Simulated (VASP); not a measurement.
Calculation: r2SCAN meta-GGA, VASP's PBE PAW potentials (set 64) (plane waves; VASP).

A VASP calculation is set up with these files.

**INCAR**
```
! general
SYSTEM   =  GaN
PREC     =  Accurate
ENCUT    =  600
LREAL    =  .False.
LASPH    =  .True.

! electronic loop
EDIFF    =  1E-7
NELM     =  100
ALGO     =  Normal
LMAXMIX  =  4
LMIXTAU  =  .True.

! smearing
ISMEAR   =  0
SIGMA    =  0.05

! functional
METAGGA  =  R2SCAN

! ions
IBRION   =  2
NSW      =  30
ISIF     =  2
EDIFFG   =  -0.01

! output
LWAVE    =  .False.
LCHARG   =  .False.
```

### POSCAR
```
GaN
1.0
  0.0000000000   2.2189161540   2.2527067553
  2.2189161540   0.0000000000   2.2527067553
  2.2189161540   2.2189161540   0.0000000000
Ga N
1 1
Cartesian
  0.0000000000   0.0000000000   0.0000000000
  1.1094580770   1.1094580770   1.1263533777
```

KPOINTS:
```
K-points
0
gamma
10 10 10
```

POTCAR, in this order: Ga_d N (PBE.64 set). Program: vasp_std.

What VASP printed:

File OUTCAR:
```
 ion  position               nearest neighbor table
   1  0.000  0.000  0.000-   2 1.93   2 1.93   2 1.93   2 1.93
   2  0.250  0.250  0.250-   1 1.93   1 1.93   1 1.93   1 1.93
  LATTYP: Found a body centered tetragonal cell.
 ALAT       =     3.1380213188
 C/A-ratio  =     1.4357498095
 Subroutine PRICEL returns:
 Original cell was already a primitive cell.
 Subroutine GETGRP returns: Found  8 space group operations
The static configuration has the point symmetry D_2d.
The dynamic configuration has the point symmetry D_2d.
 Subroutine INISYM returns: Found  8 space group operations
 Subroutine IBZKPT returns following result:
 Found    102 irreducible k-points:

 Following reciprocal coordinates:
            Coordinates               Weight
  0.000000  0.000000  0.000000      1.000000
  0.100000  0.000000  0.000000      8.000000
  0.200000  0.000000  0.000000      8.000000
  0.300000  0.000000  0.000000      8.000000
  0.400000  0.000000  0.000000      8.000000
  0.500000  0.000000  0.000000      4.000000
  0.100000  0.100000  0.000000      2.000000
  0.200000  0.100000  0.000000      8.000000
...
```

OSZICAR:
```
       N       E                     dE             d eps       ncg     rms          rms(c)
DAV:   1     0.863655670216E+02    0.86366E+02   -0.10899E+04  2849   0.281E+03
DAV:   2    -0.186194387850E+02   -0.10499E+03   -0.98855E+02  3032   0.409E+02
DAV:   3    -0.266893076517E+02   -0.80699E+01   -0.80219E+01  2982   0.100E+02
DAV:   4    -0.268310829988E+02   -0.14178E+00   -0.14165E+00  3136   0.142E+01
DAV:   5    -0.268332390393E+02   -0.21560E-02   -0.21560E-02  2956   0.158E+00    0.730E+00
DAV:   6    -0.215230175380E+02    0.53102E+01   -0.40937E+00  4003   0.538E+01    0.279E+00
DAV:   7    -0.219626103134E+02   -0.43959E+00   -0.85055E-01  3227   0.117E+01    0.182E+00
DAV:   8    -0.217572108546E+02    0.20540E+00   -0.36609E-01  2771   0.793E+00    0.137E+00
DAV:   9    -0.218059920778E+02   -0.48781E-01   -0.19613E-01  2662   0.605E+00    0.708E-01
DAV:  10    -0.218831910292E+02   -0.77199E-01   -0.58720E-02  2652   0.402E+00    0.316E-01
DAV:  11    -0.218894616847E+02   -0.62707E-02   -0.19528E-03  3145   0.577E-01    0.300E-01
DAV:  12    -0.218894738621E+02   -0.12177E-04   -0.11287E-04  2847   0.137E-01    0.263E-01
DAV:  13    -0.218824241075E+02    0.70498E-02   -0.37040E-03  2923   0.759E-01    0.246E-01
DAV:  14    -0.218824630250E+02   -0.38918E-04   -0.27129E-04  2682   0.226E-01    0.186E-01
DAV:  15    -0.218824751576E+02   -0.12133E-04   -0.94273E-06  3394   0.315E-02    0.170E-01
DAV:  16    -0.218824979133E+02   -0.22756E-04   -0.24186E-05  2968   0.845E-02    0.304E-02
DAV:  17    -0.218824931697E+02    0.47436E-05   -0.86245E-06  3488   0.772E-02    0.137E-02
DAV:  18    -0.218824988051E+02   -0.56354E-05   -0.42509E-06  2877   0.330E-02    0.847E-03
DAV:  19    -0.218824980650E+02    0.74012E-06   -0.24073E-06  3645   0.238E-02    0.160E-03
DAV:  20    -0.218824989264E+02   -0.86144E-06   -0.23141E-07  2610   0.677E-03    0.267E-03
DAV:  21    -0.218824988105E+02    0.11590E-06   -0.86474E-08  1871   0.421E-03    0.196E-03
DAV:  22    -0.218824992863E+02   -0.47583E-06   -0.28544E-08  1431   0.202E-03    0.935E-04
DAV:  23    -0.218824992299E+02    0.56405E-07   -0.90574E-09  1366   0.194E-03
   1 F= -.21882499E+02 E0= -.21882499E+02  d E =-.218825E+02
```

**OUTCAR**
```
------------------------ aborting loop because EDIFF is reached ----------------------------------------
  FORCE on cell =-STRESS in cart. coord.  units (eV):
  Direction    XX          YY          ZZ          XY          YZ          ZX
  --------------------------------------------------------------------------------------
  Total        0.9852475      0.9852475      0.7102644      0.0000000      0.0000000      0.0000000
  in kB       71.1605813     71.1605813     51.2996234      0.0000000      0.0000000      0.0000000
  external PRESSURE =      64.5402620 kB  Pullay stress =       0.0000000 kB
  volume of cell :       22.18
      direct lattice vectors                 reciprocal lattice vectors
     0.000000000  2.218916154  2.252706755    -0.225335238  0.225335238  0.221955210
     2.218916154  0.000000000  2.252706755     0.225335238 -0.225335238  0.221955210
     2.218916154  2.218916154  0.000000000     0.225335238  0.225335238 -0.221955210
  FREE ENERGIE OF THE ION-ELECTRON SYSTEM (eV)
  ---------------------------------------------------
  free  energy   TOTEN  =       -21.8824992299 eV

  energy  without entropy=      -21.8824992299  energy(sigma->0) =      -21.88249923

 reached required accuracy - stopping structural energy minimisation
```
(Selected blocks of OUTCAR.)

The compound is GaN in the zinc blende structure, a metastable form; wurtzite is the usual one. This cell was strained or had an atom moved on purpose.
